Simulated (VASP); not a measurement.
```xyz
20
Lattice="7.1730 0.0000 0.0000 0.0000 10.0960 0.0000 0.0000 0.0000 7.1017" Properties=species:S:1:pos:R:3 pbc="T T T"
Ba     0.3087     2.5240     0.0621
Ba     6.8644     7.5720     7.0396
Ba     3.2779     7.5720     3.6130
Ba     3.8952     2.5240     3.4887
Zr     0.0000     0.0000     3.5509
Zr     3.5865     0.0000     0.0000
Zr     3.5865     5.0480     0.0000
Zr     0.0000     5.0480     3.5509
S      7.1311     2.5240     3.9833
S      0.0419     7.5720     3.1184
S      3.6284     7.5720     0.4325
S      3.5446     2.5240     6.6692
S      1.5297     9.7748     5.5863
S      5.6433     0.3213     1.5154
S      2.0568     0.3213     2.0355
S      5.1162     9.7748     5.0662
S      5.1162     5.3693     5.0662
S      2.0568     4.7268     2.0355
S      5.6433     4.7268     1.5154
S      1.5297     5.3693     5.5863
```

Level of theory: PBE GGA, VASP's PBE PAW potentials (set 64) (plane waves; VASP). Settings: LREAL = Auto, 300 eV cut-off, 3×2×3 Γ-centred mesh shifted by (0.5, 0.5, 0.5), Fermi-Dirac smearing of 0.050 eV, potentials Ba_sv Zr_sv S.

At this cut-off the stress carries a Pulay error, which pulls relaxed volumes low.

Question: Give the stress tensor in GPa (positive for a compressed cell).

Answer: 
```
-1.10   0.00   0.00
 0.00  -1.16   0.00
 0.00   0.00  -1.12
```
The pressure is its mean diagonal, -1.13 GPa.

The structure comes from a computed database's BaZrS3 entry; how it stands against other phases isn't given here. The cell was not relaxed at this level.
